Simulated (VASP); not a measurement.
Output of a VASP run:

**OUTCAR**
```
 ion  position               nearest neighbor table
   1  0.667  0.333  0.421-   3 2.53   3 2.53   3 2.53
   2  0.333  0.667  0.579-   3 2.53   3 2.53   3 2.53
   3  0.000  0.000  0.500-   1 2.53   2 2.53   1 2.53   2 2.53   1 2.53   2 2.53
  LATTYP: Found a hexagonal cell.
 ALAT       =     3.6123284703
 C/A-ratio  =     5.0500838157
 Subroutine PRICEL returns:
 Original cell was already a primitive cell.
 Subroutine GETGRP returns: Found 12 space group operations
The static configuration has the point symmetry D_3d.
The dynamic configuration has the point symmetry D_3d.
 Subroutine INISYM returns: Found 12 space group operations
 Subroutine IBZKPT returns following result:
 Found     19 irreducible k-points:

 Following reciprocal coordinates:
            Coordinates               Weight
  0.000000  0.000000  0.000000      1.000000
  0.083333 -0.000000  0.000000      6.000000
  0.166667  0.000000  0.000000      6.000000
  0.250000  0.000000  0.000000      6.000000
  0.333333  0.000000  0.000000      6.000000
  0.416667 -0.000000  0.000000      6.000000
  0.500000  0.000000  0.000000      3.000000
  0.083333  0.083333  0.000000      6.000000
  0.166667  0.083333  0.000000     12.000000
  0.250000  0.083333  0.000000     12.000000
  0.333333  0.083333  0.000000     12.000000
  0.416667  0.083333  0.000000     12.000000
  0.166667  0.166667  0.000000      6.000000
  0.250000  0.166667  0.000000     12.000000
  0.333333  0.166667  0.000000     12.000000
  0.416667  0.166667  0.000000      6.000000
  0.250000  0.250000  0.000000      6.000000
  0.333333  0.250000  0.000000     12.000000
  0.333333  0.333333  0.000000      2.000000
   k-points           NKPTS =     19   k-points in BZ     NKDIM =     19   number of bands    NBANDS=     16
   number of dos      NEDOS =    301   number of ions     NIONS =      3
   total plane-waves  NPLWV =  29160
   dimension x,y,z NGX =    18 NGY =   18 NGZ =   90
   dimension x,y,z NGXF=    36 NGYF=   36 NGZF=  180
   ions per type =               2   1
   PREC   = normal    normal or accurate (medium, high low for compatibility)
   ISTART =      1    job   : 0-new  1-cont  2-samecut
   ICHARG =      0    charge: 1-file 2-atom 10-const
   ISPIN  =      1    spin polarized calculation?
   LNONCOLLINEAR =      F non collinear calculations
   LSORBIT =      F    spin-orbit coupling
   INIWAV =      1    electr: 0-lowe 1-rand  2-diag
   ENCUT  =  400.0 eV  29.40 Ry    5.42 a.u.   5.89  5.89 29.75*2*pi/ulx,y,z
   NELM   =    100;   NELMIN=  4; NELMDL=  0     # of ELM steps
   EDIFF  = 0.1E-05   stopping-criterion for ELM
   LREAL  =      F    real-space projection
   NLSPLINE    = F    spline interpolate recip. space projectors
   LMAXMIX     =    4 max onsite mixed and CHGCAR
   VOSKOWN=      0    Vosko Wilk Nusair interpolation
   EDIFFG = 0.1E-04   stopping-criterion for IOM
   NSW    =      0    number of steps for IOM
   NBLOCK =      1;   KBLOCK =      1    inner block; outer block
   IBRION =     -1    ionic relax: 0-MD 1-quasi-New 2-CG
   NFREE  =      0    steps in history (QN), initial steepest desc. (CG)
   ISIF   =      2    stress and relaxation
   ISYM   =      2    0-nonsym 1-usesym 2-fastsym
   TEIN   =    0.0    initial temperature
   TEBEG  =    0.0;   TEEND  =   0.0 temperature during run
   SMASS  =  -3.00    Nose mass-parameter (am)
   PSTRESS=    0.0 pullay stress
   NELECT =      24.0000    total number of electrons
   EFERMI =   0.00;   METHOD = LEGACY
   ISMEAR =     0;   SIGMA  =   0.05  broadening in eV -4-tet -1-fermi 0-gaus
   IALGO  =     38    algorithm
   LDIAG  =      T    sub-space diagonalisation (order eigenvalues)
   IMIX   =      4    mixing-type and parameters
     AMIX     =   0.40;   BMIX     =  1.00
     AMIX_MAG =   1.60;   BMIX_MAG =  1.00
     AMIN     =   0.10
   GGA     = CA    functional components
   VOSKOWN =     0    Vosko Wilk Nusair interpolation
   LHFCALC =     F    Hartree Fock is set to
...
```

### OSZICAR
```
       N       E                     dE             d eps       ncg     rms          rms(c)
DAV:   1    -0.232483037396E+02   -0.23248E+02   -0.17461E-03   624   0.700E-01    0.210E-03
DAV:   2    -0.232483037723E+02   -0.32695E-07   -0.45194E-07   520   0.566E-03    0.963E-04
DAV:   3    -0.232483037682E+02    0.41464E-08   -0.41339E-08   336   0.185E-03    0.578E-04
DAV:   4    -0.232483037327E+02    0.35418E-07   -0.16428E-08   304   0.965E-04
   1 F= -.23248304E+02 E0= -.23248304E+02  d E =-.279131E-25
```

### OUTCAR
```
------------------------ aborting loop because EDIFF is reached ----------------------------------------
  FORCE on cell =-STRESS in cart. coord.  units (eV):
  Direction    XX          YY          ZZ          XY          YZ          ZX
  --------------------------------------------------------------------------------------
  Total       -0.1437203     -0.1437203     -0.0388513      0.0000000      0.0000000     -0.0000000
  in kB       -1.1169606     -1.1169606     -0.3019433      0.0000000      0.0000000     -0.0000000
  external PRESSURE =      -0.8452882 kB  Pullay stress =       0.0000000 kB
  volume of cell :      206.15
      direct lattice vectors                 reciprocal lattice vectors
     3.612328470  0.000000000  0.000000000     0.276829754  0.159827732  0.000000000
    -1.806164235  3.128368245  0.000000000     0.000000000  0.319655463  0.000000000
     0.000000000  0.000000000 18.242561545     0.000000000  0.000000000  0.054816863
 POSITION                                       TOTAL-FORCE (eV/Angst)
 -----------------------------------------------------------------------------------
      1.80617      1.04279      7.68193         0.000000      0.000000     -0.001245
     -0.00000      2.08558     10.56063        -0.000000     -0.000000      0.001245
      0.00000      0.00000      9.12128        -0.000000      0.000000      0.000000
 -----------------------------------------------------------------------------------
    total drift:                                0.000000     -0.000000      0.000000
  FREE ENERGIE OF THE ION-ELECTRON SYSTEM (eV)
  ---------------------------------------------------
  free  energy   TOTEN  =       -23.2483037327 eV

  energy  without entropy=      -23.2483037327  energy(sigma->0) =      -23.24830373

 total charge

# of ion       s       p       d       tot
------------------------------------------
    1        1.344   2.412   0.000   3.756
    2        1.344   2.412   0.000   3.756
    3        2.182   6.031   1.510   9.723
--------------------------------------------------
tot          4.870  10.856   1.510  17.236
```
(Selected blocks of OUTCAR.)

File POSCAR:
```
ZrS2 monolayer
1
    3.6123284703    -0.0000000000    -0.0000000000
   -1.8061642352     3.1283682450     0.0000000000
   -0.0000000000    -0.0000000000    18.2425615447
S Zr
2 1
Direct
  0.6666670000   0.3333330000   0.4210991611
  0.3333330000   0.6666670000   0.5789008389
  0.0000000000   0.0000000000   0.5000000000
```

Question: Reconstruct the remaining input files.

Answer: This is not unique; one that fits is the input of the run itself, LDA (Ceperley-Alder, Perdew-Zunger), plane waves, VASP's LDA PAW potentials (set 64).

INCAR:
```
# general
SYSTEM   =  ZrS2 monolayer
PREC     =  Normal
ENCUT    =  400
LREAL    =  F
LASPH    =  T

# electronic loop
EDIFF    =  1E-6
NELM     =  100
NELMIN   =  4
ALGO     =  Normal
LMAXMIX  =  4

# smearing
ISMEAR   =  0
SIGMA    =  0.05

# output
LWAVE    =  F
LCHARG   =  F
LORBIT   =  11
LVHAR    =  T
```

### KPOINTS
```
Automatic
0
gamma
12 12 1
```

POTCAR, in this order: S Zr_sv (LDA.64 set). Program: vasp_std. Read from the step before: WAVECAR.

The cell is a sheet with vacuum, built from ZrS2 (1T layered).
